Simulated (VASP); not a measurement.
```xyz
8
Lattice="0.0037 6.5004 6.4942 6.5004 0.0037 6.4942 3.2520 3.2520 0.0000" Properties=species:S:1:pos:R:3 pbc="T T T"
Mg     3.2520     3.2520     0.0108
Te     1.6260     1.6260     1.5939
Te     4.8870     1.6171     4.8821
Te     1.6171     4.8870     4.8821
Te     4.8781     4.8781     8.1176
Hg     3.2474     0.0046     3.2470
Hg     0.0046     3.2474     3.2470
Hg     3.2520     3.2520     6.4904
```

These are PBEsol GGA, VASP's PBE PAW potentials (set 64) (plane waves; VASP 6.6.1) values and carry that method's errors. Run with 400 eV cut-off, 5×5×9 Γ-centred mesh, tetrahedra with Blöchl corrections, potentials Mg Te Hg.

The cores are frozen, which limits the accuracy of field gradients.

### Question
Give the principal components of the electric field gradient (V/Å²), ordered as |Vzz| ≥ |Vxx| ≥ |Vyy|, and the asymmetry η = |Vxx − Vyy|/|Vzz| at each nucleus.

### Answer

| atom | Vxx | Vyy | Vzz | η |
|---|---|---|---|---|
| Mg1 | 0.5 | 0.5 | -1.0 | 0.03 |
| Te2 | 161.2 | 9.9 | -171.1 | 0.88 |
| Te3 | 87.3 | 80.4 | -167.7 | 0.04 |
| Te4 | 87.3 | 80.4 | -167.7 | 0.04 |
| Te5 | -2.8 | -0.3 | 3.1 | 0.79 |
| Hg6 | 2.9 | 2.7 | -5.6 | 0.02 |
| Hg7 | 2.9 | 2.7 | -5.6 | 0.02 |
| Hg8 | 5.3 | 4.0 | -9.4 | 0.14 |

The structure was generated: Hg3MgTe4 was put into an ordered model structure (Amm2), which need not be its known phase. It was relaxed first.
